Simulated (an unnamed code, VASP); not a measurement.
# V (V(111)) in two plane-wave programs, part 2 of 3

One calculation is typed for both programs; each brings its own data sets and cutoff. How far apart do they land?

VASP 6.6.1 and the unnamed code.

So far: Set-up; the unnamed code: single point, PBE.

In doubt: warnings of the run leave room for a lower electronic state (steps 2, 3), so energies may not be the lowest and differences between runs may mislead.

### 3. VASP: single point, PBE

Level of this step: PBE, spin-polarised from a ferromagnetic start; plane waves and PAW (V) (VASP).

The same cell, functional, mesh and smearing now go to VASP, with its own data sets and cutoff.

Lines of VASP's logs that name or quote its potential files are left out.

The input, INCAR:

```
SYSTEM = V
PREC = Normal
ENCUT = 350
EDIFF = 1E-06
NELM = 120
ISMEAR = 1
SIGMA = 0.4
LREAL = .FALSE.
ALGO = Normal
GGA = PE
NBANDS = 44
ISPIN = 2
MAGMOM = 2 2 2 2 2 2 2 2 2 2 2
LMAXMIX = 4
LORBIT = 11
LWAVE = .FALSE.
LCHARG = .FALSE.
KPAR = 4
IDIPOL = 3
LDIPOL = .TRUE.
DIPOL = 0.5 0.5 0.5
LVHAR = .TRUE.
LVACPOTAV = .TRUE.
```

The input, POSCAR:

```
V
1.0
    4.2709249584      0.0000000000      0.0000000000
    2.1354624792      3.6987295116      0.0000000000
    0.0000000000      0.0000000000     26.7179890648
V
11
Direct
    0.6666666667      0.6666666667      0.3368516986
    0.0000000000      0.0000000000      0.3694813589
    0.3333333333      0.3333333333      0.4021110192
    0.6666666667      0.6666666667      0.4347406794
    0.0000000000      0.0000000000      0.4673703397
    0.3333333333      0.3333333333      0.5000000000
    0.6666666667      0.6666666667      0.5326296603
    0.0000000000      0.0000000000      0.5652593206
    0.3333333333      0.3333333333      0.5978889808
    0.6666666667      0.6666666667      0.6305186411
    0.0000000000      0.0000000000      0.6631483014
```

The input, KPOINTS:

```
Automatic mesh
0
Gamma
9 9 1
0 0 0
```

Potentials, in the order of the species: V (PBE family, release 64).

On the command line:

```sh
$ mpirun -np 4 vasp_std
```

Numbers of over 12 decimals in the logs are rounded to 6 here.

The program printed:

```text
[banner, memory and clock lines left out]
running    4 mpi-ranks, on    1 nodes
 distrk:  each k-point on    1 cores,    4 groups
 distr:  one band on    1 cores,    1 groups

 POSCAR found type information on POSCAR V
 POSCAR found :  1 types and      11 ions
 LDA part: xc-table for (Slater+PW92), standard interpolation
 POSCAR, INCAR and KPOINTS ok, starting setup
 FFT: planning ... GRIDC
 FFT: planning ... GRID_SOFT
 FFT: planning ... GRID
 WAVECAR not read
 entering main loop
       N       E                     dE             d eps       ncg     rms          rms(c)
DAV:   1     0.367821577755E+03    0.36782E+03   -0.14453E+04  2112   0.834E+02
DAV:   2    -0.516194362807E+02   -0.41944E+03   -0.39086E+03  2112   0.245E+02
DAV:   3    -0.104992248696E+03   -0.53373E+02   -0.49116E+02  3336   0.105E+02
DAV:   4    -0.109224644649E+03   -0.42324E+01   -0.40444E+01  3316   0.408E+01
DAV:   5    -0.109385075426E+03   -0.16043E+00   -0.15729E+00  3504   0.675E+00    0.393E+01
DAV:   6    -0.203860070664E+03   -0.94475E+02   -0.94389E+02  4224   0.151E+02    0.135E+02
DAV:   7    -0.973845463299E+02    0.10648E+03   -0.26294E+02  3568   0.116E+02    0.477E+01
DAV:   8    -0.103916886184E+03   -0.65323E+01   -0.44426E+02  4156   0.187E+02    0.339E+01
DAV:   9    -0.936353581583E+02    0.10282E+02   -0.13338E+02  3976   0.100E+02    0.328E+01
DAV:  10    -0.833908628220E+02    0.10244E+02   -0.48735E+01  3668   0.608E+01    0.185E+01
DAV:  11    -0.822133460634E+02    0.11775E+01   -0.81786E+00  3616   0.242E+01    0.142E+01
DAV:  12    -0.816886313131E+02    0.52471E+00   -0.27422E+00  3632   0.138E+01    0.128E+01
DAV:  13    -0.824926374642E+02   -0.80401E+00   -0.20744E+00  3600   0.107E+01    0.106E+01
DAV:  14    -0.834825810024E+02   -0.98994E+00   -0.40831E+00  3668   0.153E+01    0.102E+01
[...]
DAV:  43    -0.926389005157E+02   -0.23587E-03   -0.52084E-05  2744   0.231E-02    0.755E-03
DAV:  44    -0.926389712774E+02   -0.70762E-04   -0.15763E-05  2716   0.181E-02    0.548E-03
DAV:  45    -0.926390191239E+02   -0.47846E-04   -0.10045E-05  2384   0.112E-02    0.240E-03
DAV:  46    -0.926390347411E+02   -0.15617E-04   -0.38868E-06  2368   0.595E-03    0.353E-03
DAV:  47    -0.926390529863E+02   -0.18245E-04   -0.34157E-06  2096   0.634E-03    0.209E-03
DAV:  48    -0.926390624889E+02   -0.95026E-05   -0.12966E-06  2000   0.427E-03    0.173E-03
DAV:  49    -0.926390646800E+02   -0.21911E-05   -0.65082E-07  1752   0.295E-03    0.110E-03
DAV:  50    -0.926390654146E+02   -0.73462E-06   -0.24003E-07  1572   0.254E-03
|                                                                             |
|           W    W    AA    RRRRR   N    N  II  N    N   GGGG   !!!           |
|           W    W   A  A   R    R  NN   N  II  NN   N  G    G  !!!           |
|           W    W  A    A  R    R  N N  N  II  N N  N  G       !!!           |
|           W WW W  AAAAAA  RRRRR   N  N N  II  N  N N  G  GGG   !            |
|           WW  WW  A    A  R   R   N   NN  II  N   NN  G    G                |
|           W    W  A    A  R    R  N    N  II  N    N   GGGG   !!!           |
|                                                                             |
|     Did not find any points to average over, which means that no vacuum     |
|     field-free region was found. Please increase the size of  your cell     |
|     in the dimension of the dipole correction to obtain accurate            |
|     workfunction values.                                                    |
|                                                                             |

   1 F= -.92639065E+02 E0= -.92655769E+02  d E =0.501102E-01  mag=     3.8960
```

From OUTCAR (step 3):

```text
ion  position               nearest neighbor table
   1  0.667  0.667  0.337-   4 2.62   2 2.62   2 2.62   2 2.62   3 3.02   3 3.02   3 3.02
   2  0.000  0.000  0.369-   5 2.62   3 2.62   1 2.62   3 2.62   1 2.62   3 2.62   1 2.62   4 3.02
                             4 3.02   4 3.02
   3  0.333  0.333  0.402-   4 2.62   4 2.62   6 2.62   4 2.62   2 2.62   2 2.62   2 2.62   5 3.02
                             5 3.02   5 3.02   1 3.02   1 3.02   1 3.02
   4  0.667  0.667  0.435-   3 2.62   3 2.62   1 2.62   3 2.62   5 2.62   5 2.62   5 2.62   7 2.62
                             2 3.02   2 3.02   2 3.02   6 3.02   6 3.02   6 3.02
   5  0.000  0.000  0.467-   2 2.62   4 2.62   6 2.62   4 2.62   6 2.62   4 2.62   6 2.62   8 2.62
                             3 3.02   3 3.02   3 3.02   7 3.02   7 3.02   7 3.02
   6  0.333  0.333  0.500-   3 2.62   9 2.62   7 2.62   5 2.62   7 2.62   5 2.62   5 2.62   7 2.62
                             4 3.02   4 3.02   8 3.02   8 3.02   8 3.02   4 3.02
   7  0.667  0.667  0.533-  10 2.62   6 2.62   8 2.62   6 2.62   8 2.62   8 2.62   6 2.62   4 2.62
                             9 3.02   9 3.02   9 3.02   5 3.02   5 3.02   5 3.02
   8  0.000  0.000  0.565-   9 2.62  11 2.62   9 2.62   9 2.62   7 2.62   7 2.62   7 2.62   5 2.62
                            10 3.02  10 3.02  10 3.02   6 3.02   6 3.02   6 3.02
   9  0.333  0.333  0.598-   8 2.62   6 2.62   8 2.62   8 2.62  10 2.62  10 2.62  10 2.62   7 3.02
                             7 3.02   7 3.02  11 3.02  11 3.02  11 3.02
  10  0.667  0.667  0.631-   7 2.62   9 2.62   9 2.62  11 2.62  11 2.62  11 2.62   9 2.62   8 3.02
                             8 3.02   8 3.02
  11  0.000  0.000  0.663-   8 2.62  10 2.62  10 2.62  10 2.62   9 3.02   9 3.02   9 3.02

  LATTYP: Found a hexagonal cell.
 ALAT       =     4.2709249584
 C/A-ratio  =     6.2557851812

 Subroutine GETGRP returns: Found 12 space group operations
 (whereof  6 operations were pure point group operations)

The static configuration has the point symmetry C_3v.
 The point group associated with its full space group is D_3d.

 Found     12 irreducible k-points:

   k-points           NKPTS =     12   k-points in BZ     NKDIM =     12   number of bands    NBANDS=     44

   dimension x,y,z NGX =    20 NGY =   20 NGZ =  126
   dimension x,y,z NGXF=    40 NGYF=   40 NGZF=  252

   ENCUT  =  350.0 eV  25.72 Ry    5.07 a.u.   6.51  6.51 40.76*2*pi/ulx,y,z

   NELECT =      55.0000    total number of electrons

 k-points in reciprocal lattice and weights: Automatic mesh
   0.00000000  0.00000000  0.00000000       0.012
   0.11111111 -0.00000000  0.00000000       0.074
   0.22222222 -0.00000000  0.00000000       0.074
   0.33333333  0.00000000  0.00000000       0.074
   0.44444444 -0.00000000  0.00000000       0.074
   0.22222222  0.11111111  0.00000000       0.074
   0.33333333  0.11111111  0.00000000       0.148
   0.44444444  0.11111111  0.00000000       0.148
  -0.44444444  0.11111111  0.00000000       0.074
   0.44444444  0.22222222  0.00000000       0.074
  -0.44444444  0.22222222  0.00000000       0.148
  -0.33333333  0.33333333  0.00000000       0.025

 dipolmoment           0.000000      0.000000     -0.000000 electrons x Angstroem

 average (electrostatic) potential at core
       1 -45.7695       2 -45.6451       3 -45.6599       4 -45.6152       5 -45.5058
       6 -45.5416       7 -45.5058       8 -45.6152       9 -45.6599      10 -45.6451
      11 -45.7695

 E-fermi :  -0.0792

 spin component 1
 k-point     1 :       0.0000    0.0000    0.0000
  band No.  band energies     occupation
    ...
     27      -0.5692      1.03546
     28      -0.3013      0.89890
     29      -0.2888      0.88304
     30      -0.2830      0.87532
     31      -0.2830      0.87532
     32       0.1257      0.12320
     33       0.1257      0.12320
     34       0.7383     -0.00692
     35       0.9168     -0.00121
     36       0.9168     -0.00121
    ...

 k-point     2 :       0.1111   -0.0000    0.0000
  band No.  band energies     occupation
    ...
     27      -0.4471      1.01468
     28      -0.3122      0.91206
     29      -0.2833      0.87573
     30      -0.2484      0.82493
     31      -0.1588      0.66468
     32       0.1150      0.13797
     33       0.2535      0.00225
     34       0.7419     -0.00672
     35       0.9037     -0.00140
     36       0.9191     -0.00118
    ...

 k-point     3 :       0.2222   -0.0000    0.0000
  band No.  band energies     occupation
    ...
     26      -0.4232      1.00387
     27      -0.3719      0.97050
     28      -0.2649      0.84989
     29      -0.2157      0.77105
     30      -0.0804      0.50266
     31       0.0353      0.26839
     32       0.0995      0.16052
     33       0.5470     -0.02467
     34       0.7730     -0.00513
     35       0.8400     -0.00272
    ...

 k-point     4 :       0.3333    0.0000    0.0000
  band No.  band energies     occupation
    ...
     25      -0.5623      1.03541
     26      -0.3904      0.98419
     27      -0.2620      0.84556
     28      -0.1935      0.73121
     29      -0.1857      0.71668
     30       0.0710      0.20564
     31       0.1545      0.08721
     32       0.2467      0.00627
     33       0.4321     -0.03505
     34       0.7878     -0.00448
    ...

 k-point     5 :       0.4444   -0.0000    0.0000
  band No.  band energies     occupation
    ...
     25      -0.7028      1.02496
     26      -0.4675      1.02182
     27      -0.4423      1.01272
     28      -0.3380      0.93995
     29      -0.2305      0.79613
     30      -0.0390      0.41545
     31       0.1134      0.14026
     32       0.3121     -0.02272
     33       0.3313     -0.02764
     34       0.5329     -0.02628
    ...

 k-point     6 :       0.2222    0.1111    0.0000
  band No.  band energies     occupation
    ...
     27      -0.3172      0.91776
     28      -0.3158      0.91621
     29      -0.2262      0.78899
     30      -0.0911      0.52509
     31      -0.0874      0.51743
     32       0.1067      0.14990
     33       0.4811     -0.03175
     34       0.7636     -0.00557
     35       0.8350     -0.00286
     36       0.9310     -0.00103
    ...

  Total      -11.2463975    -11.2463975    -10.8525813      0.0000000      0.0000000      0.0000000
  in kB      -42.6919243    -42.6919243    -41.1969772      0.0000000      0.0000000      0.0000000
  external PRESSURE =     -42.1936086 kB  Pullay stress =       0.0000000 kB

  energy-cutoff  :      350.00
  volume of cell :      422.06
      direct lattice vectors                 reciprocal lattice vectors
     4.270924958  0.000000000  0.000000000     0.234141318 -0.135181553  0.000000000
     2.135462479  3.698729512  0.000000000     0.000000000  0.270363106  0.000000000
     0.000000000  0.000000000 26.717989065     0.000000000  0.000000000  0.037427967

 POSITION                                       TOTAL-FORCE (eV/Angst)
 -----------------------------------------------------------------------------------
      4.27092      2.46582      9.00000         0.000000     -0.000000      1.021093
      0.00000      0.00000      9.87180        -0.000000      0.000000      0.882449
      2.13546      1.23291     10.74360        -0.000000      0.000000     -0.424978
      4.27092      2.46582     11.61540        -0.000000      0.000000     -0.417480
      0.00000      0.00000     12.48720        -0.000000      0.000000     -0.310584
      2.13546      1.23291     13.35899         0.000000     -0.000000      0.000000
      4.27092      2.46582     14.23079         0.000000      0.000000      0.310584
      0.00000      0.00000     15.10259         0.000000     -0.000000      0.417480
      2.13546      1.23291     15.97439         0.000000      0.000000      0.424978
      4.27092      2.46582     16.84619         0.000000      0.000000     -0.882449
      0.00000      0.00000     17.71799        -0.000000      0.000000     -1.021093
 -----------------------------------------------------------------------------------
    total drift:                               -0.000001     -0.000001     -0.000032

  FREE ENERGIE OF THE ION-ELECTRON SYSTEM (eV)
  ---------------------------------------------------
  free  energy   TOTEN  =       -92.6390654146 eV

  energy  without entropy=      -92.6891755776  energy(sigma->0) =      -92.65576880

 vacuum level on the upper side and lower side of the slab         3.605         3.605

 total charge
# of ion       s       p       d       tot
------------------------------------------
    1        0.494   0.295   3.383   4.172
    2        0.556   0.475   3.514   4.545
    3        0.545   0.597   3.450   4.592
    4        0.558   0.650   3.481   4.688
    5        0.562   0.647   3.495   4.704
    6        0.563   0.654   3.482   4.699
    7        0.562   0.647   3.495   4.704
    8        0.558   0.650   3.481   4.688
    9        0.545   0.597   3.450   4.592
   10        0.556   0.475   3.514   4.545
   11        0.494   0.295   3.383   4.172
--------------------------------------------------
tot          5.993   5.982  38.126  50.101

 magnetization (x)
# of ion       s       p       d       tot
------------------------------------------
    1        0.047   0.051   2.088   2.187
    2        0.010   0.050   0.015   0.075
    3       -0.023  -0.049  -0.646  -0.718
    4        0.004   0.009   0.149   0.162
    5        0.005   0.008   0.026   0.039
    6       -0.001  -0.004  -0.021  -0.026
    7        0.005   0.008   0.026   0.039
    8        0.004   0.009   0.149   0.162
    9       -0.023  -0.049  -0.646  -0.718
   10        0.010   0.050   0.015   0.075
   11        0.047   0.051   2.088   2.187
--------------------------------------------------
tot          0.084   0.136   3.242   3.461

[... 6 further parts left out ...]
```

The magnetic state follows from one typed start and may not be the lowest. LASPH is off, so gradient terms of the non-spherical density inside the spheres are left out; for open d or f shells this can shift gaps and moments. The data set V keeps the semicore shell frozen, which is cheaper and a little less accurate.

### 4. Side by side

Known differences besides the potentials themselves: the data sets hold 143 valence electrons in the unnamed code (default PAW (the set named soft_2) files) and 55 in VASP; the cutoff is 420 eV in the unnamed code and 350 eV in VASP (PREC = Normal); VASP leaves aspherical gradient terms in its spheres out (LASPH is not set), the unnamed code keeps them; site moments are counted in spheres of each program's own size. Total energies have different zeros and are not compared.

Compared:

```
                                   quantity  unnamed  VASP  difference
                          total moment (μB)    0.00   3.90       -3.90
                          moment on V1 (μB)   -1.92   2.19       -4.10
                         moment on V11 (μB)    1.92   2.19       -0.27
                          moment on V3 (μB)    0.61  -0.72       +1.33
                          moment on V9 (μB)   -0.61  -0.72       +0.11
                          moment on V4 (μB)   -0.23   0.16       -0.39
                          moment on V8 (μB)    0.23   0.16       +0.07
                          moment on V2 (μB)   -0.01   0.07       -0.09
                         moment on V10 (μB)    0.01   0.07       -0.06
 work function, lower of the two faces (eV)    3.71   3.68       +0.02
work function, higher of the two faces (eV)    3.71   3.68       +0.02
```

Forces on 7 of the 11 atoms, those with the largest forces and the largest differences (eV/Å; atoms numbered as in POSCAR):

```
atom       unnamed x, y, z          VASP x, y, z
  V1   0.000, 0.000, 0.895   0.000, 0.000, 1.021
  V2   0.000, 0.000, 0.790   0.000, 0.000, 0.882
  V3  0.000, 0.000, -0.544  0.000, 0.000, -0.425
  V8   0.000, 0.000, 0.431   0.000, 0.000, 0.417
  V9   0.000, 0.000, 0.544   0.000, 0.000, 0.425
 V10  0.000, 0.000, -0.790  0.000, 0.000, -0.882
 V11  0.000, 0.000, -0.895  0.000, 0.000, -1.021
```

The forces differ by 49 meV/Å r.m.s., which is 13.1 % of the r.m.s. force of 0.37 eV/Å (both taken over all components). VASP's log warns that it found no field-free region in the vacuum, so its work functions are uncertain. By their total or site moments the two runs ended in different magnetic states; the other differences may follow from that, so they don't measure the programs' precision.

### 5. Further runs

Further runs change the set-up of one program: the unnamed code's method, potentials or start, or VASP's data sets, cutoff or form of LDA. The table gives the unnamed code less VASP for each quantity, since a change that brings one quantity closer may part another.

```
                                                                                             run  r.m.s. force difference (meV/Å)  total moment (μB)  work function, lower of the two faces (eV)  work function, higher of the two faces (eV)
                                                                                        as above                               49               -3.9                                       0.023                                        0.023
a start from the moments at which VASP ended, with the unnamed code's search for lower states switched off                               42              0.045                                       0.023                                        0.023
                                                        unnamed's larger PAW set (cutoff 930 eV)                               48               -3.9                                       0.024                                        0.024
                                                     norm-conserving potentials (cutoff 1143 eV)                               50              0.074                                       0.026                                        0.026
```

Wall times of the further runs, in the table's order: the unnamed code 89 s, the unnamed code 12 min and the unnamed code 8 min, on 4 threads of Arm Neoverse V2, shared host.

(Part 2 of 3 ends here.)

[Lines on the potential files, build, host, timing and source positions are cut from VASP's logs without a mark.]

[Logs are printed without paths, hosts, clocks, repeated set-up lines and the standing remarks that a program may print on its own settings, such as how far it seeks lower states.]

[Hosts, paths, dates, database ids (printed as entryN), source tags and the programs' standing remarks are cut or masked in the printed files.]
